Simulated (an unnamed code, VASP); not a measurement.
# AlGaN2: VASP beside the unnamed code, part 2 of 2

Wanted: the spread between two codes on one cell, functional and k mesh. Of the first pair: The structure shown is the start of the unnamed-code relaxation below; VASP solves that cell, so the two are compared at the walk's first step.

VASP 6.6.1 and the unnamed code.

So far: Starting point; the unnamed code: relaxation, LDA.

## 3. VASP: single point, LDA, start cell, pair 1

Level of this step: LDA; plane waves and PAW (Al, N, Ga_d) (VASP).

The same cell, functional (in two slightly different forms), mesh and smearing now go to VASP, with its own data sets.

Lines of VASP's logs that name or quote its potential files are left out.

File INCAR:

```
SYSTEM = AlGaN2
PREC = Accurate
ENCUT = 520
EDIFF = 1E-06
NELM = 120
ISMEAR = -1
SIGMA = 0.02
LREAL = .FALSE.
ALGO = Normal
GGA = PW92
NBANDS = 68
LORBIT = 11
LWAVE = .FALSE.
LCHARG = .FALSE.
ISIF = 2
LASPH = .TRUE.
GGA_COMPAT = .FALSE.
EFERMI = MIDGAP
KPAR = 4
```

File POSCAR:

```
AlGaN2
1.0
    3.1377820000      0.0000000000      0.0000000000
    0.0000000000      3.1377820000      0.0000000000
    0.0000000000      0.0000000000     17.7499770000
Al N Ga
4 8 4
Direct
    0.0000000000      0.0000000000      0.0000000000
    0.5000000000      0.5000000000      0.1208883257
    0.0000000000      0.0000000000      0.2417765950
    0.5000000000      0.5000000000      0.3626649206
    0.5000000000      0.0000000000      0.0604441347
    0.0000000000      0.5000000000      0.1813324603
    0.5000000000      0.0000000000      0.3022207860
    0.0000000000      0.5000000000      0.4231090553
    0.5000000000      0.0000000000      0.5481090483
    0.0000000000      0.5000000000      0.6772207648
    0.5000000000      0.0000000000      0.8063324251
    0.0000000000      0.5000000000      0.9354441417
    0.0000000000      0.0000000000      0.4835532463
    0.5000000000      0.5000000000      0.6126649066
    0.0000000000      0.0000000000      0.7417766231
    0.5000000000      0.5000000000      0.8708882834
```

File KPOINTS:

```
Automatic mesh
0
Gamma
8 8 2
0 0 0
```

PAW data sets: Al, N and Ga_d (LDA family, release 64).

Started as:

```
$ mpirun -np 4 vasp_std
```

Numbers of over 12 decimals in the logs are rounded to 6 here.

Log:

```text
[banner, memory and clock lines left out]
running    4 mpi-ranks, on    1 nodes
 distrk:  each k-point on    1 cores,    4 groups
 distr:  one band on    1 cores,    1 groups

 POSCAR found type information on POSCAR AlN Ga
 POSCAR found :  3 types and      16 ions
|                                                                             |
|               ----> ADVICE to this user running VASP <----                  |
|                                                                             |
|     You enforced a specific xc type in the INCAR file but a different       |
|     [... a line on the potential file left out ...]
|     I HOPE YOU KNOW WHAT YOU ARE DOING!                                     |
|                                                                             |

 LDA part: xc-table for (Slater(with rela. corr.)+PW92), standard interpolation
 POSCAR, INCAR and KPOINTS ok, starting setup
 FFT: planning ... GRIDC
 FFT: planning ... GRID_SOFT
 FFT: planning ... GRID
 WAVECAR not read
 entering main loop
       N       E                     dE             d eps       ncg     rms          rms(c)
DAV:   1     0.124855315009E+04    0.12486E+04   -0.43879E+04  7840   0.231E+03
DAV:   2     0.161483052039E+03   -0.10871E+04   -0.10095E+04  7184   0.685E+02
DAV:   3    -0.112632092364E+03   -0.27412E+03   -0.26074E+03  8080   0.224E+02
DAV:   4    -0.138446687993E+03   -0.25815E+02   -0.25487E+02  8972   0.732E+01
DAV:   5    -0.139447183720E+03   -0.10005E+01   -0.99714E+00  9208   0.146E+01    0.229E+01
DAV:   6    -0.121103166600E+03    0.18344E+02   -0.62776E+01 11168   0.556E+01    0.704E+00
DAV:   7    -0.121414793357E+03   -0.31163E+00   -0.75172E+00  8276   0.107E+01    0.542E+00
DAV:   8    -0.121213477117E+03    0.20132E+00   -0.93395E-01  9852   0.766E+00    0.137E+00
DAV:   9    -0.121159263273E+03    0.54214E-01   -0.23919E-01 10928   0.524E+00    0.495E-01
DAV:  10    -0.121161105089E+03   -0.18418E-02   -0.28305E-02  8132   0.958E-01    0.232E-01
DAV:  11    -0.121161228102E+03   -0.12301E-03   -0.35017E-03 10324   0.809E-01    0.785E-02
DAV:  12    -0.121161178834E+03    0.49268E-04   -0.60987E-04  9816   0.365E-01    0.439E-02
DAV:  13    -0.121161199037E+03   -0.20203E-04   -0.25443E-04  9572   0.928E-02    0.205E-02
DAV:  14    -0.121161198675E+03    0.36219E-06   -0.17835E-05  9964   0.760E-02    0.124E-02
DAV:  15    -0.121161197955E+03    0.72014E-06   -0.48862E-06  8000   0.336E-02
   1 F= -.12116120E+03 E0= -.12116120E+03  d E =0.000000E+00
```

Hardware: 4 MPI ranks of Intel Xeon 6975P-C (Granite Rapids), shared host.

Parts of OUTCAR (step 3):

```text
ion  position               nearest neighbor table
   1  0.000  0.000  0.000-   5 1.90   5 1.90  12 1.94  12 1.94   2 3.09   2 3.09   2 3.09   2 3.09

  LATTYP: Found a simple tetragonal cell.
 ALAT       =     3.1377820000
 C/A-ratio  =     5.6568547464

 Subroutine GETGRP returns: Found  4 space group operations
 (whereof  4 operations were pure point group operations)

The static configuration has the point symmetry C_2v.

 Found     50 irreducible k-points:

   k-points           NKPTS =     50   k-points in BZ     NKDIM =     50   number of bands    NBANDS=     68

   dimension x,y,z NGX =    24 NGY =   24 NGZ =  140
   dimension x,y,z NGXF=    48 NGYF=   48 NGZF=  280

   ENCUT  =  520.0 eV  38.22 Ry    6.18 a.u.   5.83  5.83 33.00*2*pi/ulx,y,z

   NELECT =     104.0000    total number of electrons

 k-points in reciprocal lattice and weights: Automatic mesh
   0.00000000  0.00000000  0.00000000       0.008
   0.12500000  0.00000000  0.00000000       0.016
   0.00000000  0.12500000  0.00000000       0.016
   0.25000000  0.00000000  0.00000000       0.016
   0.00000000  0.25000000  0.00000000       0.016
   0.37500000  0.00000000  0.00000000       0.016
   0.00000000  0.37500000  0.00000000       0.016
   0.50000000  0.00000000  0.00000000       0.008
   0.00000000  0.50000000  0.00000000       0.008
[...]
-0.37500000  0.50000000  0.50000000       0.016
   0.50000000  0.50000000  0.50000000       0.008

 average (electrostatic) potential at core
       1 -70.8609       2 -70.9307       3 -70.9235       4 -70.8872       5 -60.8880
       6 -60.8702       7 -60.8660       8 -61.1113       9 -61.0785      10 -61.0844
      11 -61.0826      12 -60.8338      13 -63.9978      14 -63.8405      15 -63.8372
      16 -63.8616

 E-fermi :   6.9947

 k-point     1 :       0.0000    0.0000    0.0000
  band No.  band energies     occupation
    ...
     48       5.1695      2.00000
     49       5.1962      2.00000
     50       5.4952      2.00000
     51       5.7792      2.00000
     52       5.7887      2.00000
     53       8.2007      0.00000
     54       8.3570      0.00000
     55       9.3609      0.00000
     56       9.5670      0.00000
     57       9.6835      0.00000
    ...

 k-point     2 :       0.1250    0.0000    0.0000
  band No.  band energies     occupation
    ...
     48       4.9658      2.00000
     49       5.1839      2.00000
     50       5.3326      2.00000
     51       5.4422      2.00000
     52       5.7538      2.00000
     53       8.8971      0.00000
     54       8.9534      0.00000
     55       9.8780      0.00000
     56       9.8871      0.00000
     57      10.1037      0.00000
    ...

 k-point     3 :       0.0000    0.1250    0.0000
  band No.  band energies     occupation
    ...
     48       4.9532      2.00000
     49       5.2106      2.00000
     50       5.3227      2.00000
     51       5.4515      2.00000
     52       5.7630      2.00000
     53       8.8926      0.00000
     54       8.9763      0.00000
     55       9.8649      0.00000
     56       9.9178      0.00000
     57      10.0826      0.00000
    ...

  Total       -4.8324536     -4.4027451     -5.2366540      0.0000000      0.0000000      0.0000000
  in kB      -44.3031845    -40.3636839    -48.0088313      0.0000000      0.0000000      0.0000000
  external PRESSURE =     -44.2252332 kB  Pullay stress =       0.0000000 kB

  energy-cutoff  :      520.00
  volume of cell :      174.76
      direct lattice vectors                 reciprocal lattice vectors
     3.137782000  0.000000000  0.000000000     0.318696455  0.000000000  0.000000000
     0.000000000  3.137782000  0.000000000     0.000000000  0.318696455  0.000000000
     0.000000000  0.000000000 17.749977000     0.000000000  0.000000000  0.056338101

 POSITION                                       TOTAL-FORCE (eV/Angst)
 -----------------------------------------------------------------------------------
      0.00000      0.00000      0.00000         0.000000      0.000000     -1.142125
      1.56889      1.56889      2.14577         0.000000      0.000000      0.010527
      0.00000      0.00000      4.29153         0.000000      0.000000      0.010351
      1.56889      1.56889      6.43729         0.000000      0.000000      0.027730
      1.56889      0.00000      1.07288         0.000000      0.000000     -0.004231
      0.00000      1.56889      3.21865         0.000000      0.000000     -0.007800
      1.56889      0.00000      5.36441         0.000000      0.000000      0.031316
      0.00000      1.56889      7.51018         0.000000      0.000000     -1.075672
      1.56889      0.00000      9.72892         0.000000      0.000000      0.055099
      0.00000      1.56889     12.02065         0.000000      0.000000     -0.003355
      1.56889      0.00000     14.31238         0.000000      0.000000     -0.024430
      0.00000      1.56889     16.60411         0.000000      0.000000      0.979183
      0.00000      0.00000      8.58306         0.000000      0.000000      1.135555
      1.56889      1.56889     10.87479         0.000000      0.000000      0.001160
      0.00000      0.00000     13.16652         0.000000      0.000000      0.004271
      1.56889      1.56889     15.45825         0.000000      0.000000      0.002420
 -----------------------------------------------------------------------------------
    total drift:                                0.000000     -0.000000     -0.000996

  FREE ENERGIE OF THE ION-ELECTRON SYSTEM (eV)
  ---------------------------------------------------
  free  energy   TOTEN  =      -121.1611979551 eV

  energy  without entropy=     -121.1611979551  energy(sigma->0) =     -121.16119796

 total charge
# of ion       s       p       d       tot
------------------------------------------
    1        0.372   0.432   0.000   0.805
    2        0.374   0.449   0.000   0.823
    3        0.374   0.449   0.000   0.823
    4        0.376   0.449   0.000   0.825
    5        1.210   2.595   0.000   3.805
    6        1.210   2.597   0.000   3.807
    7        1.210   2.597   0.000   3.807
    8        1.209   2.572   0.000   3.781
    9        1.209   2.499   0.000   3.708
   10        1.210   2.496   0.000   3.705
   11        1.209   2.496   0.000   3.705
   12        1.207   2.524   0.000   3.731
   13        0.805   0.969  10.206  11.979
   14        0.801   0.926  10.184  11.912
   15        0.801   0.926  10.184  11.911
   16        0.798   0.926  10.185  11.908
--------------------------------------------------
tot         14.377  25.901  40.759  81.036

[... 3 further parts left out ...]
```

The run ends at a pressure of -4.42 GPa, with forces up to 1.1 eV/Å.

## 4. Differences

Known differences besides the potentials themselves: the cutoff is 420 eV in the unnamed code and 520 eV in VASP; VASP's log shows a relativistic correction to its local exchange, the unnamed code's none. Total energies have different zeros and are not compared.

Forces on 7 of the 16 atoms, those with the largest forces and the largest differences (eV/Å; atoms numbered as in POSCAR):

```csv
atom,"unnamed code x, y, z","VASP x, y, z"
Al1,"0.000, 0.000, -1.140","0.000, 0.000, -1.142"
Al4,"0.000, 0.000, 0.032","0.000, 0.000, 0.028"
N7,"0.000, 0.000, 0.030","0.000, 0.000, 0.031"
N8,"0.000, 0.000, -1.038","0.000, 0.000, -1.076"
N9,"0.000, 0.000, 0.056","0.000, 0.000, 0.055"
N12,"0.000, 0.000, 0.944","0.000, 0.000, 0.979"
Ga13,"0.000, 0.000, 1.126","0.000, 0.000, 1.136"
```

The forces differ by 7.7 meV/Å r.m.s., which is 2.5 % of the r.m.s. force of 0.313 eV/Å (both taken over all components).

## 5. The unnamed code: relaxation, LDA

This run makes the geometry at which the two programs are then compared. The cell compared in this pair holds 171.36 Å³, against 174.76 Å³ for the pair before.

The structure compared here is the end of the unnamed-code relaxation.

This is the run of step 2 again, met here at its other cell.

## 6. VASP: single point, LDA, cell relaxed in part, pair 2

The same cell, functional (in two slightly different forms), mesh and smearing now go to VASP, with its own data sets.

INCAR, as its differences from that of step 3:

```diff
@@ -2,3 +2,3 @@
 PREC = Accurate
-ENCUT = 520
+ENCUT = 600
 EDIFF = 1E-06
```

File POSCAR:

```
AlGaN2
1.0
    3.1377822170      0.0000000000      0.0000000000
    0.0000000000      3.1377822170      0.0000000000
    0.0000000000      0.0000000000     17.4049787348
Al N Ga
4 8 4
Direct
    0.0000000000      0.0000000000      0.9971116419
    0.5000000000      0.5000000000      0.1185085987
    0.0000000000      0.0000000000      0.2400457284
    0.5000000000      0.5000000000      0.3614426851
    0.5000000000      0.0000000000      0.0577401686
    0.0000000000      0.5000000000      0.1792771635
    0.5000000000      0.0000000000      0.3008141584
    0.0000000000      0.5000000000      0.4214974789
    0.5000000000      0.0000000000      0.5507542166
    0.0000000000      0.5000000000      0.6792771635
    0.5000000000      0.0000000000      0.8078001105
    0.0000000000      0.5000000000      0.9370568481
    0.0000000000      0.0000000000      0.4863406418
    0.5000000000      0.5000000000      0.6150067719
    0.0000000000      0.0000000000      0.7435475552
    0.5000000000      0.5000000000      0.8722136853
```

KPOINTS is that of step 3.

Started as:

```
$ mpirun -np 4 vasp_std
```

Log:

```text
[banner, memory and clock lines left out]
running    4 mpi-ranks, on    1 nodes
[...]
[... a notice as in an earlier step ...]

 LDA part: xc-table for (Slater(with rela. corr.)+PW92), standard interpolation
 POSCAR, INCAR and KPOINTS ok, starting setup
[...]
entering main loop
       N       E                     dE             d eps       ncg     rms          rms(c)
DAV:   1     0.132917495125E+04    0.13292E+04   -0.47917E+04  4740   0.254E+03
DAV:   2     0.202627944469E+03   -0.11265E+04   -0.10436E+04  4136   0.743E+02
DAV:   3    -0.109508616218E+03   -0.31214E+03   -0.29623E+03  4956   0.243E+02
DAV:   4    -0.138620508321E+03   -0.29112E+02   -0.28723E+02  5160   0.790E+01
[...]
DAV:  14    -0.121294547947E+03    0.87352E-06   -0.30818E-05  5872   0.137E-01    0.132E-02
DAV:  15    -0.121294547243E+03    0.70361E-06   -0.10131E-05  5384   0.288E-02    0.482E-03
DAV:  16    -0.121294547188E+03    0.54946E-07   -0.28494E-06  3360   0.219E-02
   1 F= -.12129455E+03 E0= -.12129455E+03  d E =0.000000E+00
```

From OUTCAR (step 6):

```text
  Total       -1.6264608     -1.6264608      0.5781343      0.0000000      0.0000000      0.0000000
  in kB      -15.2067036    -15.2067036      5.4053056      0.0000000      0.0000000      0.0000000
  external PRESSURE =      -8.3360339 kB  Pullay stress =       0.0000000 kB

 POSITION                                       TOTAL-FORCE (eV/Angst)
 -----------------------------------------------------------------------------------
      0.00000      0.00000     17.35471         0.000000      0.000000      0.003985
      1.56889      1.56889      2.06264         0.000000      0.000000      0.000313
      0.00000      0.00000      4.17799         0.000000      0.000000     -0.000313
      1.56889      1.56889      6.29090         0.000000      0.000000     -0.003985
      1.56889      0.00000      1.00497         0.000000      0.000000     -0.000826
      0.00000      1.56889      3.12032         0.000000      0.000000      0.000000
      1.56889      0.00000      5.23566         0.000000      0.000000      0.000826
      0.00000      1.56889      7.33615         0.000000      0.000000     -0.028297
      1.56889      0.00000      9.58587         0.000000      0.000000     -0.001641
      0.00000      1.56889     11.82280         0.000000      0.000000      0.000000
      1.56889      0.00000     14.05974         0.000000      0.000000      0.001641
      0.00000      1.56889     16.30945         0.000000      0.000000      0.028297
      0.00000      0.00000      8.46475         0.000000      0.000000     -0.002144
      1.56889      1.56889     10.70418         0.000000      0.000000     -0.000331
      0.00000      0.00000     12.94143         0.000000      0.000000      0.000331
      1.56889      1.56889     15.18086         0.000000      0.000000      0.002144
 -----------------------------------------------------------------------------------
    total drift:                                0.000000     -0.000000     -0.000277

  FREE ENERGIE OF THE ION-ELECTRON SYSTEM (eV)
  ---------------------------------------------------
  free  energy   TOTEN  =      -121.2945471879 eV

  energy  without entropy=     -121.2945471879  energy(sigma->0) =     -121.29454719

[... 3 further parts left out ...]
[key lines of the parts left out:]
E-fermi :   7.1111
```

The run ends at a pressure of -0.83 GPa, with forces up to 0.028 eV/Å.

## 7. Side by side

What differs besides the data sets and the points named for the pairs above, as far as they apply: the cutoff is 420 eV in the unnamed code and 600 eV in VASP; the unnamed code's pressure holds a Pulay correction, VASP's none. Total energies have different zeros and are not compared.

Compared:

```csv
quantity,unnamed code,VASP,difference
pressure (GPa),-1.38,-0.83,-0.55
gap on the k mesh (eV),2.664,2.679,-0.015
```

The largest component of a force difference here is 28 meV/Å. A gap on the mesh is an upper bound, since the band edges may lie between its points.

## 8. Results

```
r.m.s. force difference (single point, LDA, start cell, pair 1)                   : 2.5 % of the r.m.s. force
difference in gap on the k mesh (single point, LDA, cell relaxed in part, pair 2) : -0.015 eV
difference in pressure (single point, LDA, cell relaxed in part, pair 2)          : -0.55 GPa
```

What this shows: The r.m.s. force difference is 2.5 % of the r.m.s. force (single point, LDA, start cell, pair 1), within the 3 % picked in this series as the mark of a large difference. Such differences can come from data sets, numerical settings and the points named under the comparisons, not from the functional's error against experiment.

[Lines on the potential files, build, host, timing and source positions are cut from VASP's logs without a mark.]

[Logs are printed without paths, hosts, clocks, repeated set-up lines and the standing remarks that a program may print on its own settings, such as how far it seeks lower states.]

[Hosts, paths, dates, database ids (printed as entryN), source tags and the programs' standing remarks are cut or masked in the printed files.]

[VASP runs that did not converge can be left out without a line of their own.]
